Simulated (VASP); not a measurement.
# Si (Fd-3m) in VASP: a series of runs

Si is run at these levels: PBE; tasks: single point.

Everything below comes from runs of VASP 6.6.1. Logs are shortened: lines on timing, memory, paths and dates and some standing lists are left out, and cuts for length are marked.

### Step 1. The cell of the first run

It takes space group Fd-3m (No. 227, cubic). The conventional cell has a = 5.470 Å, b = 5.470 Å, c = 5.470 Å, α = 90.00°, β = 90.00°, γ = 90.00°. Si (site symmetry -43m) has 4 Si at 2.37 Å within 3.1 Å.

### Step 2. Single point, PBE

Contents of INCAR:

```
  ALGO = Normal
  EDIFF = 1E-6
  ENCUT = 500
  GGA = PE
  GGA_COMPAT = F
  ISIF = 2
  ISMEAR = 0
  LASPH = T
  LCHARG = F
  LREAL = F
  LWAVE = F
  NBANDS = 11
  NELM = 120
  PREC = Accurate
  SIGMA = 0.02
```

Contents of KPOINTS:

```
k-points
0
Gamma
  8 8 8
```

Contents of POSCAR:

```
Si
1.0
    0.0000000000      2.7348307987      2.7348307987
    2.7348307987      0.0000000000      2.7348307987
    2.7348307987      2.7348307987      0.0000000000
Si
2
Direct
    0.0000000000      0.0000000000      0.0000000000
    0.2500000000      0.2500000000      0.2500000000
```

Potentials or basis: VASP PAW PBE potentials, release 64 (Si).

On the command line:

```
$ cat potpaw_PBE.64/Si/POTCAR > POTCAR
$ mpirun -np 1 vasp_std > vasp.out
```

OUTCAR:

```text
EDIFF = 1E-6
   ENCUT = 500
   GGA = PE
   ISIF = 2
   ISMEAR = 0
   LASPH = T
   LREAL = F
   NELM = 120
   PREC = Accurate

 ion  position               nearest neighbor table
   1  0.000  0.000  0.000-   2 2.37   2 2.37   2 2.37   2 2.37
   2  0.250  0.250  0.250-   1 2.37   1 2.37   1 2.37   1 2.37

  LATTYP: Found a face centered cubic cell.
 ALAT       =     5.4696615974

  Lattice vectors:

 A1 = (   0.0000000000,   2.7348307987,   2.7348307987)
 A2 = (   2.7348307987,   0.0000000000,   2.7348307987)
 A3 = (   2.7348307987,   2.7348307987,   0.0000000000)

Analysis of symmetry for initial positions (statically):
=====================================================================
 Subroutine PRICEL returns:
 Original cell was already a primitive cell.

 Routine SETGRP: Setting up the symmetry group for a
 face centered cubic supercell.

 Subroutine GETGRP returns: Found 48 space group operations
 (whereof 24 operations were pure point group operations)
 out of a pool of 48 trial point group operations.

The static configuration has the point symmetry T_d .
 The point group associated with its full space group is O_h .

Analysis of symmetry for dynamics (positions and initial velocities):
=====================================================================
 Subroutine PRICEL returns:
 Original cell was already a primitive cell.

 Routine SETGRP: Setting up the symmetry group for a
 face centered cubic supercell.

 Subroutine GETGRP returns: Found 48 space group operations
 (whereof 24 operations were pure point group operations)
 out of a pool of 48 trial point group operations.

The dynamic configuration has the point symmetry T_d .
 The point group associated with its full space group is O_h .

 Subroutine INISYM returns: Found 48 space group operations
 (whereof 24 operations are pure point group operations),
 and found     1 'primitive' translations

----------------------------------------------------------------------------------------

                                     Primitive cell

  volume of cell :      40.9092

  direct lattice vectors                    reciprocal lattice vectors
     0.000000000  2.734830799  2.734830799    -0.182826667  0.182826667  0.182826667
     2.734830799  0.000000000  2.734830799     0.182826667 -0.182826667  0.182826667
     2.734830799  2.734830799  0.000000000     0.182826667  0.182826667 -0.182826667

  length of vectors
     3.867634806  3.867634806  3.867634806     0.316665076  0.316665076  0.316665076

  position of ions in fractional coordinates (direct lattice)
     0.000000000  0.000000000  0.000000000
     0.250000000  0.250000000  0.250000000

  ion indices of the primitive-cell ions
   primitive index   ion index
                 1           1
                 2           2

----------------------------------------------------------------------------------------

 KPOINTS: k-points

Automatic generation of k-mesh.
 Grid dimensions read from file:
 generate k-points for:    8    8    8

 Generating k-lattice:

  Cartesian coordinates                     Fractional coordinates (reciprocal lattice)
    -0.022853333  0.022853333  0.022853333     0.125000000  0.000000000  0.000000000
     0.022853333 -0.022853333  0.022853333     0.000000000  0.125000000  0.000000000
     0.022853333  0.022853333 -0.022853333     0.000000000  0.000000000  0.125000000

  Length of vectors
     0.039583135  0.039583135  0.039583135

  Shift w.r.t. Gamma in fractional coordinates (k-lattice)
     0.000000000  0.000000000  0.000000000

 Subroutine IBZKPT returns following result:
 ===========================================

 Found     29 irreducible k-points:

 Following reciprocal coordinates:
            Coordinates               Weight
  0.000000  0.000000  0.000000      1.000000
  0.125000  0.000000  0.000000      8.000000
  0.250000  0.000000  0.000000      8.000000
  0.375000  0.000000  0.000000      8.000000
  0.500000  0.000000  0.000000      4.000000
  0.125000  0.125000  0.000000      6.000000
[... 16 lines left out ...]
  0.500000  0.250000  0.125000     48.000000
 -0.375000  0.250000  0.125000     24.000000
 [... further k-points ...]
   k-points           NKPTS =     29   k-points in BZ     NKDIM =     29   number of bands    NBANDS=     11
   number of dos      NEDOS =    301   number of ions     NIONS =      2
   total plane-waves  NPLWV =  21952
   dimension x,y,z NGX =    28 NGY =   28 NGZ =   28
   dimension x,y,z NGXF=    56 NGYF=   56 NGZF=   56
   ions per type =               2
   NGX,Y,Z   is equivalent  to a cutoff of  12.04, 12.04, 12.04 a.u.
   NGXF,Y,Z  is equivalent  to a cutoff of  24.07, 24.07, 24.07 a.u.
 SYSTEM =  unknown system
   PREC   = accura    normal or accurate (medium, high low for compatibility)
   ISTART =      0    job   : 0-new  1-cont  2-samecut
   ICHARG =      2    charge: 1-file 2-atom 10-const
   ISPIN  =      1    spin polarized calculation?
   LNONCOLLINEAR =      F non collinear calculations
   LSORBIT =      F    spin-orbit coupling
   LASPH  =      T    aspherical Exc in radial PAW
   ENCUT  =  500.0 eV  36.75 Ry    6.06 a.u.   7.05  7.05  7.05*2*pi/ulx,y,z
   NELM   =    120;   NELMIN=  2; NELMDL= -5     # of ELM steps
   EDIFF  = 0.1E-05   stopping-criterion for ELM
   LREAL  =      F    real-space projection
   EDIFFG = 0.1E-04   stopping-criterion for IOM
   NSW    =      0    number of steps for IOM
   IBRION =     -1    ionic relax: 0-MD 1-quasi-New 2-CG
   NFREE  =      0    steps in history (QN), initial steepest desc. (CG)
   ISIF   =      2    stress and relaxation
   ISYM   =      2    0-nonsym 1-usesym 2-fastsym
   POTIM  = 0.5000    time-step for ionic-motion
   TEBEG  =    0.0;   TEEND  =   0.0 temperature during run
   PSTRESS=    0.0 pullay stress
   NELECT =       8.0000    total number of electrons
   NUPDOWN=      -1.0000    fix difference up-down
   EMIN   =  10.00;   EMAX   =-10.00  energy-range for DOS
   EFERMI =   0.00;   METHOD = LEGACY
   ISMEAR =     0;   SIGMA  =   0.02  broadening in eV -4-tet -1-fermi 0-gaus
   EFERMI_NEDOS =   21; number of points for ismear=-14 and -15
   IALGO  =     38    algorithm
   IMIX   =      4    mixing-type and parameters
     AMIX     =   0.40;   BMIX     =  1.00
     AMIX_MAG =   1.60;   BMIX_MAG =  1.00
  volume/ion in A,a.u.               =      20.45       138.03
  Fermi-wavevector in a.u.,A,eV,Ry     =   0.950235  1.795684 12.285334  0.902947
  Thomas-Fermi vector in A             =   2.078593
   LORBIT       =      0    0 simple, 1 ext, 2 COOP (PROOUT), +10 PAW based schemes
   GGA     = PE    functional components
   LHFCALC =     F    Hartree Fock is set to
   AEXX    =    0.0000 exact exchange contribution
   IVDW    =     0    specifies the selected vdW correction
   LEPSILON=     F    determine dielectric tensor
   LRPA    =     F    only Hartree local field effects (RPA)
 non-spin polarized calculation
 Gauss-broadening in eV      SIGMA  =   0.02
  energy-cutoff  :      500.00
  volume of cell :       40.91
 maximum number of plane-waves:      1056
   NGX = 15   NGY = 15   NGZ = 15

 number of electron       8.0000000 magnetization

 Free energy of the ion-electron system (eV)
  ---------------------------------------------------
  ext. energy  EPLUGINS =         0.00000000
  ---------------------------------------------------
  free energy    TOTEN  =       -10.84606678 eV

  energy without entropy =      -10.84606678  energy(sigma->0) =      -10.84606678

 E-fermi :   5.7234     XC(G=0):  -9.3246

 val. band max:        5.6122501226   @ k =   0.0000   0.0000   0.0000
 cond. band min:       6.2630467827   @ k =   0.3750   0.3750   0.0000
 fundamental gap:      0.6507966602
 Fermi energy:         5.7233814275

 k-point     1 :       0.0000    0.0000    0.0000
  band No.  band energies     occupation
      1      -6.1992      2.00000
      2       5.6123      2.00000
      3       5.6123      2.00000
      4       5.6123      2.00000
      5       8.1685      0.00000
      6       8.1685      0.00000
      7       8.1685      0.00000
      8       8.7403      0.00000
      9      13.3206      0.00000
     10      13.3206      0.00000
     11      13.4873      0.00000

 k-point     2 :       0.1250    0.0000    0.0000
  band No.  band energies     occupation
      1      -5.9988      2.00000
      2       4.0216      2.00000
      3       5.3300      2.00000
      4       5.3300      2.00000
      5       8.0536      0.00000
      6       8.5838      0.00000
      7       8.5838      0.00000
      8      10.1407      0.00000
      9      12.8479      0.00000
     10      12.8479      0.00000
     11      14.2629      0.00000

 k-point     3 :       0.2500    0.0000    0.0000
  band No.  band energies     occupation
      1      -5.4147      2.00000
      2       1.7268      2.00000
      3       4.8675      2.00000
      4       4.8675      2.00000
      5       7.5697      0.00000
      6       9.1016      0.00000
      7       9.1016      0.00000
      8      12.3592      0.00000
      9      12.7988      0.00000
     10      12.7988      0.00000
     11      14.5400      0.00000

 k-point     4 :       0.3750    0.0000    0.0000
  band No.  band energies     occupation
      1      -4.5406      2.00000
      2      -0.2567      2.00000
      3       4.5448      2.00000
      4       4.5448      2.00000
      5       7.2051      0.00000
      6       9.0649      0.00000
      7       9.0649      0.00000
      8      13.4482      0.00000
      9      14.1501      0.00000
     10      14.1501      0.00000
     11      15.1201      0.00000

 k-point     5 :       0.5000    0.0000    0.0000
  band No.  band energies     occupation
      1      -3.9217      2.00000
      2      -1.2542      2.00000
      3       4.4342      2.00000
      4       4.4342      2.00000
      5       7.0769      0.00000
      6       8.9615      0.00000
      7       8.9615      0.00000
      8      13.3131      0.00000
      9      16.1057      0.00000
     10      16.1057      0.00000
     11      16.7909      0.00000
[... 211 lines left out ...]
 k-point    21 :       0.5000    0.5000    0.0000
  band No.  band energies     occupation
      1      -2.1324      2.00000
      2      -2.1324      2.00000
      3       2.8193      2.00000
      4       2.8193      2.00000
      5       6.3643      0.00000
      6       6.3643      0.00000
      7      15.5443      0.00000
      8      15.5443      0.00000
      9      16.5176      0.00000
     10      16.5176      0.00000
     11      18.0529      0.00000

 k-point    22 :       0.3750    0.2500    0.1250
  band No.  band energies     occupation
      1      -4.8949      2.00000
      2       1.3445      2.00000
      3       2.9614      2.00000
      4       4.2127      2.00000
      5       8.0551      0.00000
      6       9.4375      0.00000
      7       9.8152      0.00000
      8      11.0517      0.00000
      9      13.3234      0.00000
     10      15.7144      0.00000
     11      16.5739      0.00000

 k-point    23 :       0.5000    0.2500    0.1250
  band No.  band energies     occupation
      1      -4.0258      2.00000
      2      -0.1744      2.00000
      3       2.3575      2.00000
      4       3.7255      2.00000
      5       8.4761      0.00000
      6       9.1413      0.00000
      7      10.5889      0.00000
      8      11.4892      0.00000
      9      14.5410      0.00000
     10      15.2367      0.00000
     11      17.5124      0.00000

 k-point    24 :      -0.3750    0.2500    0.1250
  band No.  band energies     occupation
      1      -3.3920      2.00000
      2      -1.0934      2.00000
      3       2.2261      2.00000
      4       3.5027      2.00000
      5       8.6349      0.00000
      6       8.7586      0.00000
      7      11.4576      0.00000
      8      12.6772      0.00000
      9      12.9174      0.00000
     10      16.1184      0.00000
     11      17.1623      0.00000

 [... further k-points ...]

------------------------ aborting loop because EDIFF is reached ----------------------------------------

  FORCE on cell =-STRESS in cart. coord.  units (eV):
  Direction    XX          YY          ZZ          XY          YZ          ZX
  --------------------------------------------------------------------------------------
  -------------------------------------------------------------------------------------
  Total       -0.0112246     -0.0112246     -0.0112246      0.0000000      0.0000000     -0.0000000
  in kB       -0.4396040     -0.4396040     -0.4396040      0.0000000      0.0000000     -0.0000000
  external PRESSURE =      -0.4396040 kB  Pullay stress =       0.0000000 kB

 VOLUME and BASIS-vectors are now :
 -----------------------------------------------------------------------------
  energy-cutoff  :      500.00
  volume of cell :       40.91
      direct lattice vectors                 reciprocal lattice vectors
     0.000000000  2.734830799  2.734830799    -0.182826667  0.182826667  0.182826667
     2.734830799  0.000000000  2.734830799     0.182826667 -0.182826667  0.182826667
     2.734830799  2.734830799  0.000000000     0.182826667  0.182826667 -0.182826667

 POSITION                                       TOTAL-FORCE (eV/Angst)
 -----------------------------------------------------------------------------------
      0.00000      0.00000      0.00000         0.000000      0.000000      0.000000
      1.36742      1.36742      1.36742        -0.000000     -0.000000     -0.000000
 -----------------------------------------------------------------------------------
    total drift:                                0.000000      0.000000     -0.000000

  FREE ENERGIE OF THE ION-ELECTRON SYSTEM (eV)
  ---------------------------------------------------
  free  energy   TOTEN  =       -10.8460667773 eV

  energy  without entropy=      -10.8460667773  energy(sigma->0) =      -10.84606678
```

Run time: 16 s. Hardware: 1 thread of Intel Xeon 8259CL, shared host; peak memory 0.15 GiB.

Results:

| Quantity | Value |
| --- | --- |
| Free energy | -10.8461 eV |
| Pressure | 0.0 GPa |
| Band gap on the k mesh | 0.65 eV, indirect (least direct gap 2.56 eV) |

Levels at points of the mesh, in eV from the valence-band top:
```
           k point  band 1  band 2  band 3  band 4  band 5  band 6  band 7  band 8  band 9
(0.00, 0.00, 0.00)  -11.81    0.00    0.00    0.00    2.56    2.56    2.56    3.13    7.71
(0.50, 0.00, 0.00)   -9.53   -6.87   -1.18   -1.18    1.46    3.35    3.35    7.70   10.49
(0.50, 0.50, 0.00)   -7.74   -7.74   -2.79   -2.79    0.75    0.75    9.93    9.93   10.91
```

### Step 3. Single point, PBE

Contents of INCAR:

```
SYSTEM = Si
PREC = Accurate ; ENCUT = 500
EDIFF = 1E-6 ; ISMEAR = 0
SIGMA = 0.02 ; LREAL = .FALSE.
LASPH = .TRUE. ; NELM = 120
ALGO = Normal ; ISIF = 2
LWAVE = .FALSE. ; LCHARG = .FALSE.
GGA = PE ; NBANDS = 11
GGA_COMPAT = .FALSE.
```

Contents of KPOINTS:

```
regular mesh
0
G
  10 10 10
  0 0 0
```

POSCAR is that of step 2.

Potentials or basis: VASP PAW PBE potentials, release 64 (Si).

On the command line:

```
$ cat potpaw_PBE.64/Si/POTCAR > POTCAR
$ mpirun -np 1 vasp_std > vasp.out
```

It took 24 s on 1 thread of Intel Xeon 8259CL, shared host; peak memory 0.15 GiB.

The run converged. Its results:

```yaml
Free_energy: -10.8492 eV
Pressure: 0.0 GPa
Band_gap_on_the_k_mesh: 0.62 eV, indirect (least direct gap 2.56 eV)
```

Levels at points of the mesh, in eV from the valence-band top:
```csv
k point,band 1,band 2,band 3,band 4,band 5,band 6,band 7,band 8,band 9
"(0.00, 0.00, 0.00)",-11.81,0.00,0.00,0.00,2.56,2.56,2.56,3.13,7.71
"(0.50, 0.00, 0.00)",-9.53,-6.87,-1.18,-1.18,1.46,3.35,3.35,7.70,10.49
"(0.50, 0.50, 0.00)",-7.74,-7.74,-2.79,-2.79,0.75,0.75,9.93,9.93,10.91
```

A k mesh can miss the band edges. As with any semilocal functional, this PBE gap is likely too small.
